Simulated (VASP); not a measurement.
A cell of ZnSe (zinc blende) near equilibrium:

```yaml
crystal:
  lattice:
    - [0.00000, 2.81726, 2.81726]
    - [2.81726, 0.00000, 2.81726]
    - [2.81726, 2.81726, 0.00000]
  atoms:
    - { symbol: Zn, position: [0.00000, 0.00000, 0.00000] }
    - { symbol: Se, position: [0.25000, 0.25000, 0.25000] }
```

Calculation: PBEsol GGA, VASP's PBE PAW potentials (set 64) (plane waves; VASP).

| run | ΔE (meV/atom) | σxx | σyy | σzz | largest shear component, with its sign (GPa) | gap (eV) |
|---|---|---|---|---|---|---|
| as it is | 0.0 | 0.20 | 0.20 | 0.20 | 0.00 | 1.24 |
| after one change | 1.1 | 0.21 | 0.20 | 0.21 | 0.79 | 1.18 |
Stress is in GPa, positive when the cell is compressed; gaps are those on the k-mesh, and 0.00 means metallic.

**Question.** What was changed between the two runs?
A. uniaxial strain of +3.0 % along z
B. biaxial strain of -3.0 % in the xy plane
C. shear strain γ_xz = -2.0 % with the ions relaxed
D. uniaxial strain of +4.0 % along y

**Answer.** C, shear strain γ_xz = -2.0 % with the ions relaxed

The compound is ZnSe in the zinc blende structure.
